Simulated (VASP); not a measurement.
```
CELL_PARAMETERS angstrom
     -3.30839     3.30839     2.65415
      3.30839    -3.30839     2.65415
      3.30839     3.30839    -2.65415
ATOMIC_POSITIONS crystal
  Zr 0.15790 0.65790 0.81580
  Zr 0.84210 0.34210 0.18420
  Zr 0.65790 0.84210 0.50000
  Zr 0.34210 0.15790 0.50000
  Si 0.75000 0.75000 0.00000
  Si 0.25000 0.25000 0.00000
```

Method: r2SCAN meta-GGA, VASP's PBE PAW potentials (set 64) (plane waves; VASP). Numerical set-up: 400 eV cut-off, 8×8×8 Γ-centred mesh, tetrahedra with Blöchl corrections, potentials Zr_sv Si.

Problem. Give the energies of bands 19 to 32 at the high-symmetry points, in eV from the Fermi level.

Solution. 
| band | Γ | X | M | Z | P | N |
|---|---|---|---|---|---|---|
| 19 | -3.95 | -5.15 | -5.15 | -4.30 | -3.80 | -3.43 |
| 20 | -3.00 | -4.61 | -4.36 | -4.30 | -3.80 | -3.43 |
| 21 | -3.00 | -2.31 | -4.36 | -3.64 | -2.31 | -2.81 |
| 22 | -2.89 | -2.26 | -2.13 | -2.05 | -2.31 | -2.81 |
| 23 | -1.37 | -1.96 | -2.13 | -2.05 | -1.25 | -1.07 |
| 24 | -1.37 | -1.83 | -1.67 | -1.78 | -1.25 | -1.07 |
| 25 | -1.24 | -1.38 | -0.83 | -0.89 | -0.80 | -0.75 |
| 26 | -1.24 | -1.10 | -0.52 | -0.27 | -0.80 | -0.75 |
| 27 | -1.14 | -0.73 | 0.25 | -0.18 | -0.64 | -0.59 |
| 28 | -0.57 | -0.22 | 0.27 | 0.48 | -0.64 | -0.59 |
| 29 | 1.76 | 1.14 | 0.35 | 0.48 | 0.26 | 0.30 |
| 30 | 1.82 | 1.28 | 0.35 | 0.73 | 0.26 | 0.30 |
| 31 | 1.99 | 1.51 | 1.21 | 1.12 | 2.13 | 1.82 |
| 32 | 2.34 | 2.03 | 1.40 | 1.35 | 2.13 | 1.82 |

It has no gap at this level: it comes out as a metal or semimetal.

The structure comes from a computed database's Zr2Si entry (I4/mcm); how it stands against other phases isn't given here. It was relaxed first.
